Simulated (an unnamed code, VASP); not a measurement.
**SnTeSe: VASP beside the unnamed code**

Aim: how closely do two programs agree when they are given the same cell, functional and k mesh? The cell is taken from a series of runs on this material, whose earlier steps may have relaxed, scaled, displaced or heated it; both programs get it as it stands.

Method: plane waves, with VASP 6.6.1 beside it; PBE, in the unnamed code.

## 1. The starting structure

The cell holds 3 atoms: 1 Sn, 1 Se and 1 Te. Its edges and angles: a = 4.033 Å, b = 4.003 Å, c = 30.000 Å, α = 90.0°, β = 90.0°, γ = 120.2°. Vacuum lies along c.

Structure file:

```cif
data_structure
_symmetry_space_group_name_H-M 'P 1'
_symmetry_Int_Tables_number 1
_cell_length_a 4.0325
_cell_length_b 4.0026
_cell_length_c 30.0000
_cell_angle_alpha 90.000
_cell_angle_beta 90.000
_cell_angle_gamma 120.247
_cell_volume 418.30
loop_
_atom_site_label
_atom_site_type_symbol
_atom_site_fract_x
_atom_site_fract_y
_atom_site_fract_z
_atom_site_occupancy
Sn1 Sn 0.00060 0.00120 0.33522 1
Se2 Se 0.33389 0.66778 0.38711 1
Te3 Te 0.66551 0.33102 0.27434 1
```

## 2. VASP: zone-centre phonons, PBE

Second derivatives magnify differences that forces hide, and they need a tight electronic threshold.

Lines of VASP's logs that name or quote its potential files are left out.

INCAR reads:

```
SYSTEM = SnTeSe
PREC = Accurate
ENCUT = 500
EDIFF = 1E-08
NELM = 120
ISMEAR = 1
SIGMA = 0.2
LREAL = .FALSE.
ALGO = Normal
GGA = PE
NBANDS = 19
LORBIT = 11
LWAVE = .FALSE.
LCHARG = .FALSE.
ISIF = 2
IBRION = 8
LASPH = .TRUE.
GGA_COMPAT = .FALSE.
NELMDL = -8
KPAR = 2
```

POSCAR reads:

```
SnTeSe
1.0
    4.0325384015      0.0000000000      0.0000000000
   -2.0162692007      3.4577036608      0.0000000000
    0.0000000000      0.0000000000     30.0000000000
Sn Se Te
1 1 1
Direct
    0.0005977389      0.0011954777      0.3352226253
    0.3338900441      0.6677800881      0.3871058323
    0.6655122172      0.3310244342      0.2743382089
```

KPOINTS reads:

```
Automatic mesh
0
Gamma
12 12 1
0 0 0
```

The projector-augmented-wave data sets are Sn_d, Se and Te (PBE family, release 64).

On the command line:

```console
$ mpirun -np 2 vasp_std
```

Numbers of over 12 decimals in the logs are rounded to 6 here.

Output:

```text
[banner, memory and clock lines left out]
running    2 mpi-ranks, on    1 nodes
 distrk:  each k-point on    1 cores,    2 groups
 distr:  one band on    1 cores,    1 groups

 POSCAR found type information on POSCAR SnSeTe
 POSCAR found :  3 types and       3 ions
 LDA part: xc-table for (Slater+PW92), standard interpolation
 POSCAR, INCAR and KPOINTS ok, starting setup
 FFT: planning ... GRIDC
 FFT: planning ... GRID_SOFT
 FFT: planning ... GRID
 WAVECAR not read
 entering main loop
       N       E                     dE             d eps       ncg     rms          rms(c)
DAV:   1     0.163513977382E+03    0.16351E+03   -0.99990E+03  1978   0.969E+02
DAV:   2     0.724325891673E+01   -0.15627E+03   -0.15316E+03  2150   0.209E+02
DAV:   3    -0.106362675222E+02   -0.17880E+02   -0.17766E+02  2116   0.809E+01
DAV:   4    -0.111896597467E+02   -0.55339E+00   -0.55236E+00  2316   0.169E+01
DAV:   5    -0.112023480854E+02   -0.12688E-01   -0.12688E-01  2474   0.236E+00
DAV:   6    -0.112024848439E+02   -0.13676E-03   -0.13676E-03  2347   0.220E-01
DAV:   7    -0.112024904626E+02   -0.56187E-05   -0.56186E-05  2531   0.400E-02
DAV:   8    -0.112024905519E+02   -0.89285E-07   -0.89269E-07  2361   0.497E-03    0.568E+00
DAV:   9    -0.110207726715E+02    0.18172E+00   -0.58576E-01  2144   0.624E+00    0.347E+00
DAV:  10    -0.110166412698E+02    0.41314E-02   -0.27460E-01  1809   0.317E+00    0.807E-01
DAV:  11    -0.110106692299E+02    0.59720E-02   -0.58512E-02  2029   0.139E+00    0.301E-01
DAV:  12    -0.110099493544E+02    0.71988E-03   -0.44591E-03  2014   0.526E-01    0.207E-01
DAV:  13    -0.110099681896E+02   -0.18835E-04   -0.14715E-03  2006   0.190E-01    0.771E-02
DAV:  14    -0.110099510982E+02    0.17091E-04   -0.46349E-04  2059   0.103E-01    0.291E-02
[...]
DAV:  23    -0.110101671282E+02   -0.18948E-05   -0.18424E-08  1843   0.752E-04    0.457E-04
DAV:  24    -0.110101690267E+02   -0.18985E-05   -0.54259E-08  1686   0.619E-04    0.177E-04
DAV:  25    -0.110101696922E+02   -0.66553E-06   -0.28771E-09  1824   0.234E-04    0.191E-04
DAV:  26    -0.110101703365E+02   -0.64434E-06   -0.60218E-09  1460   0.205E-04    0.678E-05
DAV:  27    -0.110101705263E+02   -0.18978E-06    0.15507E-10  1835   0.111E-04    0.508E-05
DAV:  28    -0.110101706411E+02   -0.11475E-06    0.38938E-10  1551   0.861E-05    0.114E-05
DAV:  29    -0.110101706730E+02   -0.31896E-07    0.11183E-09  1827   0.449E-05    0.133E-05
DAV:  30    -0.110101706806E+02   -0.76679E-08    0.12801E-09  1557   0.190E-05
   1 F= -.11010171E+02 E0= -.11009748E+02  d E =-.126780E-02
 Linear response reoptimize wavefunctions to high precision
DAV:   1    -0.110101706860E+02   -0.54151E-08    0.12772E-09  1593   0.189E-05
DAV:   2    -0.110101706861E+02   -0.12733E-10    0.13059E-09  1364   0.665E-06
DAV:   3    -0.110101706860E+02    0.21828E-10    0.13063E-09  1123   0.320E-06
 Linear response DOF=           9
 Linear response progress:
  Degree of freedom:   1/  9
       N       E                     dE             d eps       ncg     rms          rms(c)
RMM:   1    -0.210005153125E+00   -0.21001E+00    0.61764E-01  3326   0.125E+01
RMM:   2    -0.215484192011E+00   -0.54790E-02   -0.14417E-02  5101   0.866E-01    0.781E-02
RMM:   3    -0.215391268436E+00    0.92924E-04   -0.12173E-03  5551   0.241E-01    0.410E-02
RMM:   4    -0.215174134677E+00    0.21713E-03   -0.12332E-04  5724   0.778E-02    0.199E-02
RMM:   5    -0.215057851569E+00    0.11628E-03   -0.20831E-05  5534   0.326E-02    0.515E-03
RMM:   6    -0.215058103495E+00   -0.25193E-06   -0.27832E-06  6253   0.124E-02    0.270E-03
RMM:   7    -0.215066402693E+00   -0.82992E-05   -0.37802E-07  6019   0.485E-03    0.251E-04
RMM:   8    -0.215066291554E+00    0.11114E-06    0.37484E-08  6307   0.198E-03    0.247E-04
RMM:   9    -0.215067777631E+00   -0.14861E-05    0.11203E-07  6087   0.883E-04    0.399E-05
RMM:  10    -0.215067811522E+00   -0.33891E-07    0.41193E-08  6562   0.403E-04    0.168E-05
RMM:  11    -0.215067762510E+00    0.49012E-07    0.19985E-08  6332   0.197E-04    0.123E-05
RMM:  12    -0.215067748096E+00    0.14414E-07    0.11823E-08  6347   0.101E-04    0.541E-06
RMM:  13    -0.215067708854E+00    0.39242E-07    0.10870E-08  6324   0.552E-05    0.350E-06
[...]
RMM:  13    -0.237460283932E+00    0.10309E-05    0.96982E-08  3402   0.277E-04    0.309E-05
RMM:  14    -0.237460333827E+00   -0.49895E-07    0.99459E-08  3649   0.135E-04    0.183E-05
RMM:  15    -0.237460434836E+00   -0.10101E-06    0.15644E-08  3505   0.703E-05    0.118E-05
RMM:  16    -0.237460381333E+00    0.53503E-07    0.39733E-08  3661   0.334E-05    0.710E-06
RMM:  17    -0.237460444523E+00   -0.63191E-07    0.19311E-08  3324   0.304E-05    0.387E-06
RMM:  18    -0.237460476506E+00   -0.31983E-07    0.14034E-08  3527   0.152E-05    0.397E-06
RMM:  19    -0.237460450696E+00    0.25810E-07    0.11534E-09  3312   0.108E-05    0.922E-07
RMM:  20    -0.237460444063E+00    0.66327E-08    0.90603E-10  3226   0.716E-06    0.139E-06
 first order change of Fermi-energy   0.12386E+01
 force on displaced ion       1 direction 3 :  -0.000  -0.075 -10.384
 Linear response progress:
  Degree of freedom:   4/  9
       N       E                     dE             d eps       ncg     rms          rms(c)
[...]
RMM:  11    -0.801064901273E-01   -0.17597E-07   -0.90887E-08  3732   0.264E-05    0.596E-06
RMM:  12    -0.801065244631E-01   -0.34336E-07    0.23275E-08  3324   0.118E-05    0.220E-06
RMM:  13    -0.801065298167E-01   -0.53536E-08    0.15490E-08  3297   0.487E-06    0.955E-07
 first order change of Fermi-energy   0.14307E-01
 force on displaced ion       2 direction 2 :  -0.000  -2.225  -0.081
 Linear response progress:
  Degree of freedom:   6/  9
       N       E                     dE             d eps       ncg     rms          rms(c)
RMM:   1    -0.111742330735E+00   -0.11174E+00    0.82711E-02  3676   0.141E+00
RMM:   2    -0.110188921819E+00    0.15534E-02   -0.25677E-03  2957   0.244E-01    0.800E-02
RMM:   3    -0.109963356183E+00    0.22557E-03   -0.24330E-04  3167   0.821E-02    0.419E-02
RMM:   4    -0.109921697522E+00    0.41659E-04   -0.58254E-05  2983   0.392E-02    0.255E-02
RMM:   5    -0.109899060899E+00    0.22637E-04   -0.32814E-05  3176   0.314E-02    0.870E-03
RMM:   6    -0.109894700511E+00    0.43604E-05   -0.25496E-06  3325   0.101E-02    0.381E-03
RMM:   7    -0.109893773529E+00    0.92698E-06   -0.46475E-07  3181   0.368E-03    0.913E-04
RMM:   8    -0.109895931855E+00   -0.21583E-05   -0.10460E-08  3082   0.144E-03    0.368E-04
RMM:   9    -0.109897551033E+00   -0.16192E-05    0.80702E-08  3302   0.813E-04    0.173E-04
RMM:  10    -0.109899175665E+00   -0.16246E-05    0.13751E-07  3185   0.626E-04    0.848E-05
RMM:  11    -0.109900572928E+00   -0.13973E-05    0.17876E-07  3153   0.434E-04    0.568E-05
RMM:  12    -0.109901323087E+00   -0.75016E-06    0.49432E-07  3334   0.277E-04    0.277E-05
RMM:  13    -0.109901278326E+00    0.44761E-07   -0.27335E-07  3509   0.105E-04    0.168E-05
RMM:  14    -0.109901301503E+00   -0.23176E-07   -0.42993E-08  3248   0.918E-05    0.885E-06
RMM:  15    -0.109901312012E+00   -0.10510E-07    0.47046E-08  3245   0.442E-05    0.561E-06
RMM:  16    -0.109901332061E+00   -0.20049E-07   -0.38405E-08  3371   0.454E-05    0.325E-06
RMM:  17    -0.109901326909E+00    0.51524E-08    0.32015E-08  3482   0.170E-05    0.172E-06
 first order change of Fermi-energy  -0.25820E+00
 force on displaced ion       2 direction 3 :  -0.000  -0.083  -7.261
 Linear response progress:
  Degree of freedom:   7/  9
       N       E                     dE             d eps       ncg     rms          rms(c)
RMM:   1    -0.439247700833E-01   -0.43925E-01    0.31503E-02  6328   0.889E-01
RMM:   2    -0.436619577617E-01    0.26281E-03   -0.20689E-03  4988   0.235E-01    0.600E-02
RMM:   3    -0.437814939295E-01   -0.11954E-03   -0.14440E-04  5492   0.698E-02    0.416E-02
RMM:   4    -0.438976807541E-01   -0.11619E-03   -0.17395E-05  5601   0.266E-02    0.148E-02
RMM:   5    -0.439597480677E-01   -0.62067E-04   -0.25203E-06  5634   0.109E-02    0.283E-03
RMM:   6    -0.439610572479E-01   -0.13092E-05   -0.39721E-07  5662   0.387E-03    0.478E-04
RMM:   7    -0.439623645970E-01   -0.13073E-05   -0.24238E-07  5852   0.105E-03    0.223E-04
RMM:   8    -0.439630081670E-01   -0.64357E-06   -0.41696E-08  5734   0.372E-04    0.530E-05
RMM:   9    -0.439630798322E-01   -0.71665E-07    0.19477E-07  6308   0.121E-04    0.268E-05
RMM:  10    -0.439630525394E-01    0.27293E-07    0.22423E-09  5795   0.425E-05    0.101E-05
RMM:  11    -0.439630564881E-01   -0.39487E-08   -0.25068E-08  5706   0.187E-05    0.303E-06
 first order change of Fermi-energy  -0.18797E-04
 force on displaced ion       3 direction 1 :  -1.881   0.001  -0.000
 Linear response progress:
  Degree of freedom:   8/  9
       N       E                     dE             d eps       ncg     rms          rms(c)
RMM:   1    -0.436685118218E-01   -0.43669E-01    0.31369E-02  3678   0.883E-01
RMM:   2    -0.434567915093E-01    0.21172E-03   -0.19880E-03  2923   0.231E-01    0.602E-02
RMM:   3    -0.435739975632E-01   -0.11721E-03   -0.13192E-04  3189   0.681E-02    0.401E-02
RMM:   4    -0.437041535850E-01   -0.13016E-03   -0.19526E-05  3217   0.282E-02    0.117E-02
RMM:   5    -0.437514021651E-01   -0.47249E-04   -0.19540E-06  3405   0.980E-03    0.298E-03
RMM:   6    -0.437518072197E-01   -0.40505E-06   -0.26479E-07  3272   0.337E-03    0.719E-04
RMM:   7    -0.437529988637E-01   -0.11916E-05   -0.43665E-08  3389   0.105E-03    0.320E-04
RMM:   8    -0.437539877606E-01   -0.98890E-06   -0.77512E-08  3251   0.404E-04    0.109E-04
RMM:   9    -0.437542994536E-01   -0.31169E-06    0.69192E-08  3323   0.186E-04    0.244E-05
RMM:  10    -0.437542658295E-01    0.33624E-07    0.36218E-08  3455   0.631E-05    0.886E-06
RMM:  11    -0.437542897234E-01   -0.23894E-07   -0.10486E-07  3454   0.276E-05    0.473E-06
RMM:  12    -0.437543160447E-01   -0.26321E-07    0.16356E-08  3549   0.105E-05    0.225E-06
RMM:  13    -0.437543197045E-01   -0.36598E-08    0.99456E-09  3147   0.514E-06    0.111E-06
 first order change of Fermi-energy  -0.48307E-01
 force on displaced ion       3 direction 2 :  -0.000  -1.758   0.020
 Linear response progress:
  Degree of freedom:   9/  9
       N       E                     dE             d eps       ncg     rms          rms(c)
RMM:   1    -0.754764676455E-01   -0.75476E-01    0.45629E-02  3700   0.998E-01
RMM:   2    -0.748626112155E-01    0.61386E-03   -0.21253E-03  3119   0.221E-01    0.891E-02
RMM:   3    -0.747148289310E-01    0.14778E-03   -0.19700E-04  3024   0.742E-02    0.592E-02
RMM:   4    -0.747753373778E-01   -0.60508E-04   -0.48343E-05  2976   0.347E-02    0.332E-02
RMM:   5    -0.747605143970E-01    0.14823E-04   -0.12724E-05  3169   0.204E-02    0.112E-02
RMM:   6    -0.747592837239E-01    0.12307E-05   -0.11124E-06  3064   0.691E-03    0.726E-03
RMM:   7    -0.747582952032E-01    0.98852E-06   -0.43477E-07  3180   0.409E-03    0.152E-03
RMM:   8    -0.747592849418E-01   -0.98974E-06   -0.28243E-08  3339   0.118E-03    0.480E-04
RMM:   9    -0.747616635696E-01   -0.23786E-05   -0.75485E-08  3278   0.808E-04    0.292E-04
RMM:  10    -0.747625448532E-01   -0.88128E-06   -0.22496E-07  3480   0.319E-04    0.150E-04
RMM:  11    -0.747639904460E-01   -0.14456E-05   -0.11528E-07  3191   0.471E-04    0.105E-04
RMM:  12    -0.747639990712E-01   -0.86252E-08   -0.15048E-07  3369   0.141E-04    0.411E-05
RMM:  13    -0.747643771362E-01   -0.37807E-06    0.76556E-08  3345   0.186E-04    0.215E-05
RMM:  14    -0.747643863929E-01   -0.92567E-08    0.68791E-08  3287   0.687E-05    0.188E-05
 first order change of Fermi-energy  -0.97935E+00
 force on displaced ion       3 direction 3 :   0.000   0.020  -5.139
 Linear response finished
```

From OUTCAR (step 2):

```text
ion  position               nearest neighbor table
   1  0.001  0.001  0.335-   2 2.78   2 2.80   2 2.80   3 2.95   3 2.95   3 2.95
   2  0.334  0.668  0.387-   1 2.78   1 2.80   1 2.80
   3  0.666  0.331  0.274-   1 2.95   1 2.95   1 2.95

  LATTYP: Found a base centered orthorhombic cell.
 ALAT       =     4.0325384015
 B/A-ratio  =     1.7149017897
 C/A-ratio  =     7.4394827806

 Subroutine GETGRP returns: Found  2 space group operations
 (whereof  2 operations were pure point group operations)

The static configuration has the point symmetry C_1h.

 Found     43 irreducible k-points:

   k-points           NKPTS =     43   k-points in BZ     NKDIM =     43   number of bands    NBANDS=     19

   dimension x,y,z NGX =    30 NGY =   30 NGZ =  224
   dimension x,y,z NGXF=    60 NGYF=   60 NGZF=  448

   ENCUT  =  500.0 eV  36.75 Ry    6.06 a.u.   7.35  7.30 54.70*2*pi/ulx,y,z

   NELECT =      26.0000    total number of electrons

 k-points in reciprocal lattice and weights: Automatic mesh
   0.00000000  0.00000000  0.00000000       0.007
   0.08333333  0.00000000  0.00000000       0.028
   0.16666667  0.00000000  0.00000000       0.028
   0.25000000  0.00000000  0.00000000       0.028
   0.33333333  0.00000000  0.00000000       0.028
   0.41666667  0.00000000  0.00000000       0.028
   0.50000000  0.00000000  0.00000000       0.014
   0.00000000  0.08333333  0.00000000       0.014
   0.08333333  0.08333333  0.00000000       0.028
[...]
0.16666667  0.41666667  0.00000000       0.014
   0.00000000  0.50000000  0.00000000       0.007

 average (electrostatic) potential at core
       1-110.3253       2 -61.1217       3 -97.0058

  Total       -0.3044555     -0.1594465      0.0293083     -0.0000000      0.0008208      0.0000000
  in kB       -1.1661299     -0.6107141      0.1122570     -0.0000000      0.0031437      0.0000000
  external PRESSURE =      -0.5548623 kB  Pullay stress =       0.0000000 kB

  energy-cutoff  :      500.00
  volume of cell :      418.30
      direct lattice vectors                 reciprocal lattice vectors
     4.032538402  0.000000000  0.000000000     0.247982759  0.144604642  0.000000000
    -2.016269201  3.457703661  0.000000000     0.000000000  0.289209284  0.000000000
     0.000000000  0.000000000 30.000000000     0.000000000  0.000000000  0.033333333

 POSITION                                       TOTAL-FORCE (eV/Angst)
 -----------------------------------------------------------------------------------
      0.00000      0.00413     10.05668         0.000000      0.000374     -0.007198
      0.00000      2.30899     11.61317         0.000000      0.000061      0.016086
      2.01627      1.14458      8.23015        -0.000000     -0.000435     -0.008888
 -----------------------------------------------------------------------------------
    total drift:                               -0.000000      0.000352     -0.000565

 Eigenvectors and eigenvalues of the dynamical matrix
 ----------------------------------------------------

   1 f  =    6.188972 THz    38.886458 2PiTHz  206.441883 cm-1    25.595520 meV
             X         Y         Z           dx          dy          dz
      0.000000  0.004134 10.056679    -0.000000   -0.009448   -0.711596
      0.000000  2.308986 11.613175     0.000000    0.013200    0.687159
      2.016269  1.144584  8.230146    -0.000000   -0.001401    0.145530

   2 f  =    3.924429 THz    24.657913 2PiTHz  130.904855 cm-1    16.230126 meV
             X         Y         Z           dx          dy          dz
      0.000000  0.004134 10.056679    -0.000000   -0.009764    0.358837
      0.000000  2.308986 11.613175     0.000000    0.005059    0.533556
      2.016269  1.144584  8.230146     0.000000    0.005076   -0.765773

   3 f  =    3.430878 THz    21.556843 2PiTHz  114.441776 cm-1    14.188965 meV
             X         Y         Z           dx          dy          dz
      0.000000  0.004134 10.056679    -0.000000   -0.721484    0.006813
      0.000000  2.308986 11.613175     0.000000    0.669282   -0.016705
      2.016269  1.144584  8.230146     0.000000    0.176513    0.006344

   4 f  =    3.340286 THz    20.987635 2PiTHz  111.419945 cm-1    13.814306 meV
             X         Y         Z           dx          dy          dz
      0.000000  0.004134 10.056679     0.730540   -0.000000    0.000000
      0.000000  2.308986 11.613175    -0.653596    0.000000   -0.000000
      2.016269  1.144584  8.230146    -0.197798    0.000000    0.000000

   5 f  =    2.352209 THz    14.779368 2PiTHz   78.461263 cm-1     9.727952 meV
             X         Y         Z           dx          dy          dz
      0.000000  0.004134 10.056679    -0.310220   -0.000000   -0.000000
      0.000000  2.308986 11.613175    -0.575691   -0.000000    0.000000
      2.016269  1.144584  8.230146     0.756534    0.000000    0.000000

   6 f  =    2.274092 THz    14.288542 2PiTHz   75.855547 cm-1     9.404885 meV
             X         Y         Z           dx          dy          dz
      0.000000  0.004134 10.056679    -0.000000    0.330694    0.005411
      0.000000  2.308986 11.613175    -0.000000    0.557296   -0.001275
      2.016269  1.144584  8.230146     0.000000   -0.761588   -0.003935

   7 f/i=    0.001127 THz     0.007084 2PiTHz    0.037607 cm-1     0.004663 meV
             X         Y         Z           dx          dy          dz
      0.000000  0.004134 10.056679    -0.000000    0.020977    0.603615
      0.000000  2.308986 11.613175    -0.000000    0.017070    0.492510
      2.016269  1.144584  8.230146    -0.000000    0.021829    0.625999

   8 f/i=    0.016451 THz     0.103364 2PiTHz    0.548740 cm-1     0.068035 meV
             X         Y         Z           dx          dy          dz
      0.000000  0.004134 10.056679     0.000000   -0.607847    0.020984
      0.000000  2.308986 11.613175     0.000000   -0.490909    0.016880
      2.016269  1.144584  8.230146     0.000000   -0.623155    0.021971

   9 f/i=    0.016647 THz     0.104596 2PiTHz    0.555283 cm-1     0.068846 meV
             X         Y         Z           dx          dy          dz
      0.000000  0.004134 10.056679     0.608338    0.000000   -0.000000
      0.000000  2.308986 11.613175     0.491317    0.000000   -0.000000
      2.016269  1.144584  8.230146     0.623324    0.000000   -0.000000

 ELASTIC MODULI CONTR FROM IONIC RELAXATION (kBar)
 Direction    XX          YY          ZZ          XY          YZ          ZX
 --------------------------------------------------------------------------------
 XX         -43.6611    -26.2256    -70.5008     -0.0000      8.8383      0.0000
 YY         -26.2256    -47.3773    -71.8665     -0.0000    -10.6148     -0.0000
 ZZ         -70.5008    -71.8665   -152.7830     -0.0000     -0.2600     -0.0000
 XY          -0.0000     -0.0000     -0.0000     -4.3975     -0.0000      2.9636
 YZ           8.8383    -10.6148     -0.2600     -0.0000    -20.3925     -0.0000
 ZX           0.0000     -0.0000     -0.0000      2.9636     -0.0000    -64.4391
 --------------------------------------------------------------------------------
```

Energies printed during the response cycles are not total energies of the cell.

(Part 1 of 2 ends here.)

[Lines on the potential files, build, host, timing and source positions are cut from VASP's logs without a mark.]

[Logs are printed without paths, hosts, clocks, repeated set-up lines and the standing remarks that a program may print on its own settings, such as how far it seeks lower states.]

[Hosts, paths, dates, database ids (printed as entryN), source tags and the programs' standing remarks are cut or masked in the printed files.]

[VASP runs that did not converge can be left out without a line of their own.]
